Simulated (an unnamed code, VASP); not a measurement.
# ZrSnSe3S (1T-SnSe2 under 1T-ZrSSe, AB) in two plane-wave programs, part 2 of 2

One calculation is typed for both programs; each brings its own data sets. How far apart do they land? The cell is taken from a series of runs on this material, whose earlier steps may have relaxed, scaled, displaced or heated it; both programs get it as it stands.

VASP 6.6.1 and the unnamed code.

So far: Starting point; VASP: single point, PBE with D3(BJ).

### Step 3. The unnamed code: single point, PBE with D3(BJ)

Level of this step: the unnamed code beside VASP: Kohn-Sham DFT, plane waves, PBE with D3(BJ) (unnamed code).

The unnamed code runs on its default PAW (the set named soft_2) files.

The same cell, functional, mesh and smearing now go to the unnamed code, which takes its cutoff from its data sets.

File input.yaml:

```yaml
crystal:
  lattice:
    - [3.7612395042, 0.0, 0.0]
    - [-1.8806197521, 3.2573289604, 0.0]
    - [0.0, 0.0, 27.2296943338]
  atoms:
    - { symbol: Se, position: [0.6666666667, 0.3333333333, 0.3305215215] }
    - { symbol: Sn, position: [0.0, 0.0, 0.3899875729] }
    - { symbol: Se, position: [0.3333333333, 0.6666666667, 0.4495253419] }
    - { symbol: Se, position: [0.0, 0.0, 0.5596669454] }
    - { symbol: Zr, position: [0.3333333333, 0.6666666667, 0.619246614] }
    - { symbol: S, position: [0.6666666667, 0.3333333333, 0.6694784785] }
kpoints:
  mp_grid: { grid: [12, 12, 1] }
  band_path:
    path: [[0, 0, 0], [0.5, 0, 0], [0.33333333, 0.33333333, 0], [0, 0, 0]]
    npoints: 16
hamiltonian:
  xc: pbe
  dispersion: d3bj
scf:
  occupations: { method: fermi_dirac, width: 0.02585 }
  convergence: { dr2_threshold: 1.0e-10 }
efield:
  axis: 3
  dipole_correction: true
  ramp_position: 0.97
  ramp_width: 0.06
  amplitude: 0
output:
  dos: { projected: true, e_range: [-6, 5] }
  write_potential: true
  write_density: true
  volumetric_format: npy
  elf: true
```

Run with:

```console
dft run input.yaml --threads 2 --pin off --max-ram 4096MiB --backend cpu --events-out ev --progress --plain --runs-dir out
```

Numbers of over 12 decimals in the logs are rounded to 6 here.

Log:

```text
Engine: dft, x86_64-unknown-linux-gnu
Pseudopotentials: kind: paw
Pseudopotential: Se, paw, valence charge 16, recommended cutoff 420 eV (normal), Se.paw
Pseudopotential: Sn, paw, valence charge 14, recommended cutoff 420 eV (normal), Sn.paw
Pseudopotential: Zr, paw, valence charge 12, recommended cutoff 420 eV (normal), Zr.paw
Pseudopotential: S, paw, valence charge 6, recommended cutoff 420 eV (normal), S.paw
Functional definition: PBE
  parameter kappa = 0.804
  parameter beta = 0.066725
  exchange = pbe_x(kappa = kappa, mu = beta*pi^2/3)
  correlation = pbe_c(beta = beta)
Crystal: 6 atoms, lattice volume = 333.607 Å³
Basis set: ecut = 420 eV, 6547 PW (Γ)
Bands: 48, of which v1, the nominal top of the filled ones, is band 40 counted from 1 (39 counted from 0)
Symmetry: 6 space group operations
Space group: P3m1 (ITA 156), of the structure as read, at distance tolerance 6.9e-5 Å
k-points: 19 of 144 (time reversal used)
Non-local potential: Se, projectors of the file, l = 0: 2, l = 1: 2, l = 2: 3, l = 3: 1
Non-local potential: Sn, projectors of the file, l = 0: 2, l = 1: 2, l = 2: 2, l = 3: 2
Non-local potential: Zr, projectors of the file, l = 0: 3, l = 1: 2, l = 2: 2, l = 3: 2
Non-local potential: S, projectors of the file, l = 0: 2, l = 1: 2, l = 2: 2
PAW form: soft (Blöchl's): semilocal exchange-correlation on the pseudo side does not see the compensation charge
PAW one-centre angular grid: Se, 590 points (default); XC on 64 Gauss nodes
PAW one-centre angular grid: Sn, 590 points (default); XC on 64 Gauss nodes
PAW one-centre angular grid: Zr, 590 points (default); XC on 64 Gauss nodes
PAW one-centre angular grid: S, 110 points (default); XC on 64 Gauss nodes
Initial density: superposition of atomic densities (neutral atoms: chi_scale 0, normalization atom), corrected by the library's trained network
Initial wavefunctions: pseudopotential atomic-orbital guess
Functional: x = pbe(κ = 0.804, μ = 0.219515), c = pbe(β = 0.066725)
SCF iter   1: F=—  HF=-27524.504680 eV  |F-HF|=—  |Δ(HF+E_count)|=         —  Δρ=1.12e-3  dr2=2.57e-2  ethr=1.77e-3  p=-0.011 e·Å  D=-6.02e-3 V/Å  ΔV_dip=0.16 eV  dr2_dipole=1.08e-2  V_vac-E_F(+/−)=5.55/5.39 eV  ⟨swp⟩=10.2  Hψ=3896  notcnv=0  defer=3
efield: sawtooth ramp at fractional position 0.9700 (set: `efield.ramp_position`, or a place that a band, a saddle search or an elastic batch's reference lends), width 0.0600; the density the first Hamiltonian is built on has a dipole p = -0.011 e·Å; the dipole correction subtracts the counter field D = -6.02e-3 V/Å, which shifts the + side's vacuum level by +0.16 eV against the − side's; the planar-averaged density in the ramp window peaks in size at 1.3e-5 e/Å³
preconditioner: auto → Resta (q_TF=auto, 2.150 Å⁻¹)  ε∞=2.9  [insulator: Δε(μ)=0.577 eV  Ē_g=8.377 eV  σ=0.026 eV  W_gap=1.00  n_scr=72 (ndim 8)  ℏωp=11.5 eV  f_vac=0.550  D(μ)=0.00/eV (n_scr^D=0)  ε∞_Penn≈2.9  vacuum switching on, ρ_ref=5.1e-3 e/Å³]
SCF iter   2: F=—  HF=-27524.502870 eV  |F-HF|=—  |Δ(HF+E_count)|=   1.81e-3  Δρ=1.12e-3  dr2=2.29e-2  ethr=3.21e-5  p=0.022 e·Å  D=1.21e-2 V/Å  ΔV_dip=-0.33 eV  dr2_dipole=8.41e-3  V_vac-E_F(+/−)=5.31/5.64 eV  ⟨swp⟩=2.5  Hψ=1638  notcnv=0  defer=64
SCF iter   3: F=—  HF=-27524.500163 eV  |F-HF|=—  |Δ(HF+E_count)|=   2.71e-3  Δρ=4.62e-4  dr2=1.37e-3  ethr=2.86e-5  p=0.005 e·Å  D=2.71e-3 V/Å  ΔV_dip=-0.07 eV  dr2_dipole=2.39e-4  V_vac-E_F(+/−)=5.44/5.51 eV  ⟨swp⟩=2.1  Hψ=1056  notcnv=0  defer=64
SCF iter   4: F=—  HF=-27524.500574 eV  |F-HF|=—  |Δ(HF+E_count)|=   4.10e-4  Δρ=1.48e-4  dr2=1.07e-4  ethr=1.72e-6  p=0.008 e·Å  D=4.36e-3 V/Å  ΔV_dip=-0.12 eV  dr2_dipole=3.83e-6  V_vac-E_F(+/−)=5.41/5.53 eV  ⟨swp⟩=2.1  Hψ=1130  notcnv=0  defer=64
SCF iter   5: F=—  HF=-27524.500635 eV  |F-HF|=—  |Δ(HF+E_count)|=   6.08e-5  Δρ=6.39e-5  dr2=1.75e-5  ethr=1.33e-7  p=0.008 e·Å  D=4.60e-3 V/Å  ΔV_dip=-0.13 eV  dr2_dipole=8.48e-8  V_vac-E_F(+/−)=5.41/5.53 eV  ⟨swp⟩=2.1  Hψ=1190  notcnv=0  defer=64
SCF iter   6: F=—  HF=-27524.500636 eV  |F-HF|=—  |Δ(HF+E_count)|=   1.33e-6  Δρ=2.39e-5  dr2=3.13e-6  ethr=2.18e-8  p=0.008 e·Å  D=4.54e-3 V/Å  ΔV_dip=-0.12 eV  dr2_dipole=2.46e-7  V_vac-E_F(+/−)=5.41/5.54 eV  ⟨swp⟩=2.0  Hψ=1094  notcnv=0  defer=64
SCF iter   7: F=—  HF=-27524.500748 eV  |F-HF|=—  |Δ(HF+E_count)|=   1.12e-4  Δρ=8.94e-6  dr2=1.24e-6  ethr=3.91e-9  p=0.008 e·Å  D=4.44e-3 V/Å  ΔV_dip=-0.12 eV  dr2_dipole=1.33e-8  V_vac-E_F(+/−)=5.41/5.54 eV  ⟨swp⟩=2.0  Hψ=1097  notcnv=0  defer=64
SCF iter   8: F=—  HF=-27524.500748 eV  |F-HF|=—  |Δ(HF+E_count)|=   4.65e-8  Δρ=5.22e-6  dr2=2.91e-7  ethr=1.55e-9  p=0.008 e·Å  D=4.46e-3 V/Å  ΔV_dip=-0.12 eV  dr2_dipole=1.77e-8  V_vac-E_F(+/−)=5.41/5.54 eV  ⟨swp⟩=2.0  Hψ=1034  notcnv=0  defer=64
SCF iter   9: F=—  HF=-27524.500748 eV  |F-HF|=—  |Δ(HF+E_count)|=   6.54e-8  Δρ=2.01e-6  dr2=2.02e-8  ethr=3.63e-10  p=0.008 e·Å  D=4.45e-3 V/Å  ΔV_dip=-0.12 eV  dr2_dipole=1.36e-9  V_vac-E_F(+/−)=5.41/5.54 eV  ⟨swp⟩=2.1  Hψ=1054  notcnv=0  defer=64
SCF iter  10: F=—  HF=-27524.500748 eV  |F-HF|=—  |Δ(HF+E_count)|=   2.56e-8  Δρ=7.55e-7  dr2=2.10e-9  ethr=2.53e-11  p=0.008 e·Å  D=4.44e-3 V/Å  ΔV_dip=-0.12 eV  dr2_dipole=5.10e-11  V_vac-E_F(+/−)=5.41/5.54 eV  ⟨swp⟩=2.1  Hψ=1236  notcnv=0  defer=64
SCF iter  11: F=—  HF=-27524.500748 eV  |F-HF|=—  |Δ(HF+E_count)|=   3.66e-9  Δρ=3.34e-7  dr2=9.37e-10  ethr=2.63e-12  p=0.008 e·Å  D=4.44e-3 V/Å  ΔV_dip=-0.12 eV  dr2_dipole=3.25e-10  V_vac-E_F(+/−)=5.41/5.54 eV  ⟨swp⟩=2.0  Hψ=1589  notcnv=0  defer=64
SCF iter  12: F=—  HF=-27524.500748 eV  |F-HF|=—  |Δ(HF+E_count)|=  6.18e-11  Δρ=1.43e-7  dr2=4.63e-10  ethr=1.17e-12  p=0.008 e·Å  D=4.44e-3 V/Å  ΔV_dip=-0.12 eV  dr2_dipole=2.00e-10  V_vac-E_F(+/−)=5.42/5.54 eV  ⟨swp⟩=2.0  Hψ=1589  notcnv=0  defer=64
SCF iter  13: F=-27524.500748 eV  HF=-27524.500748 eV  |F-HF|=1.09e-11  |Δ(HF+E_count)|=  2.55e-11  Δρ=4.95e-8  dr2=1.44e-11  ethr=1.00e-12  p=0.008 e·Å  D=4.44e-3 V/Å  ΔV_dip=-0.12 eV  dr2_dipole=1.99e-12  V_vac-E_F(+/−)=5.42/5.54 eV  ⟨swp⟩=9.2  Hψ=2626  notcnv=0
SCF 1 converged in 13 iterations: F = -27524.500748 eV  dr2 = 1.44e-11
  greatest PAW one-centre occupation: 1.000 electrons in one spin orbital (limit 2), on the Se atom at site 2 (counted from 0), in its partial waves of l = 2
NSCF: frozen V_eff on 49 k-points
efield: sawtooth ramp at fractional position 0.9700 (kept from the solve that this one continues, or follows in the run), width 0.0600; the density the first Hamiltonian is built on has a dipole p = 0.008 e·Å; the dipole correction subtracts the counter field D = 4.44e-3 V/Å, which shifts the + side's vacuum level by -0.12 eV against the − side's; the planar-averaged density in the ramp window peaks in size at 1.4e-5 e/Å³
WARN: The output density's exchange-correlation potential varies sharply where the density is thin. Do not read a vacuum level from v_tot or v_xc, or from such a field of the output density. On a cell that repeats whose density bears no net charge and no dipole along the vacuum's axis use v_es (v_loc + v_h of the components); under efield.dipole_correction with no amplitude use v_es + v_field, which holds any externa [...]
SCF converged after 13 iterations
Free energy (F): -27524.500748 eV
Harris-Foulkes:  -27524.500748 eV  (|F-HF|=1.09e-11)
Internal energy: -27524.500747 eV  (E = F + TS)
E sigma→0 (E₀):  -27524.500747 eV
Entropy (-TS):   -0.000001 eV (-0.000 meV/atom)
Fermi energy:    0.765958 eV
Dipole field:    D = 0.004443 V/Å  (p = 0.008192 e·Å, saw-weighted, corrected)
Work function:   Φ+ = 5.4150 eV   Φ− = 5.5360 eV
Levels:          The Fermi level and band energies are counted from a zero that moves with the ramp; work functions are not
--- Per-component energies (eV) ---
  E_band       = -2001.934278
  E_kinetic    = 982.764745
  E_local      = -87241.289162  (includes V_loc(G=0)·N_el)
  E_nonlocal   = -1712.106410
  E_hartree    = 43213.496409
  E_xc         = -953.581451
  E_vxc        = -668.736868  (∫ρ·V_xc dr)
  E_paw        = -13428.358721  (= ΣΔE_a)
  E_vpaw       = 210.241912  (= ΣTr[D̂ρ^β])
  E_aug_tail   = -0.001787  (compensation charges beyond the density's cutoff)
  E_efield     = 0.000018  (sawtooth field / dipole correction)
  E_vefield    = 0.200504  (∫n·V_field dr)
  E_ewald      = 31616.427336
  E_disp       = -1.851724  (pairwise vdW)
  E_smearing   = -0.000001  (= −TS)
  E_closure    = -0.000000  (closes the sum)
  Σ components = -27524.500748   (vs F -27524.500748, Δ=0.00e0)
--- Band table (eV; the first three rows and the last of 19) ---
  k-point 0: bands = [... 36 lower, 0.2637, 0.2637, 0.4431, 0.4431, 1.5794, 1.5794, 2.2374, 2.5956, ... 4 higher]
  k-point 1: bands = [... 36 lower, -0.1741, 0.0484, 0.1392, 0.4846, 1.6583, 1.8385, 2.4826, 2.8148, ... 4 higher]
  k-point 2: bands = [... 36 lower, -0.6490, -0.3272, 0.0470, 0.4559, 1.6020, 2.3029, 2.7399, 2.9419, ... 4 higher]
  k-point 18: bands = [... 36 lower, -1.6587, -1.6481, -0.6040, -0.4921, 2.1146, 2.2443, 2.8812, 3.0897, ... 4 higher]
```

The job ended after 66 s (2 threads of Intel Xeon at 2.50GHz (Skylake/Cascade Lake), shared host; peak memory 0.9 GiB).

Reading the cycles: dr2 is the Hartree energy of the density residual (eV), the measure of convergence; HF is the Harris–Foulkes estimate of the energy, which meets the free energy F at convergence.

### Step 4. Differences

Known differences besides the potentials themselves: the data sets hold 80 valence electrons in the unnamed code (on its default PAW (the set named soft_2) files) and 50 in VASP; the cutoff is 420 eV in the unnamed code and 400 eV in VASP. Total energies have different zeros and are not compared.

Both answers:

| quantity | unnamed code | VASP | difference |
| --- | --- | --- | --- |
| gap on the k mesh (eV) | 0.539 | 0.537 | +0.003 |

A gap on the mesh is an upper bound, since the band edges may lie between its points. Where the cell holds vacuum, a pressure given here is an average over it and none of the material.

### Step 5. Results

| Quantity | Value |
| --- | --- |
| difference in gap on the k mesh (single point, PBE with D3(BJ)) | 0.0027 eV |

In words: The difference in gap on the k mesh is 0.0027 eV (single point, PBE with D3(BJ)), within the 0.08 eV picked in this series as the mark of a large difference. The data sets hold unlike numbers of valence electrons (80 in the unnamed code and 50 in VASP), so part of the differences may come from the potentials. Such differences can come from data sets, numerical settings and the points named under the comparisons, not from the functional's error against experiment.

[Lines on the potential files, build, host, timing and source positions are cut from VASP's logs without a mark.]

[Logs are printed without paths, hosts, clocks, repeated set-up lines and the standing remarks that a program may print on its own settings, such as how far it seeks lower states.]

[Hosts, paths, dates, database ids (printed as entryN), source tags and the programs' standing remarks are cut or masked in the printed files.]

[VASP runs that did not converge can be left out without a line of their own.]
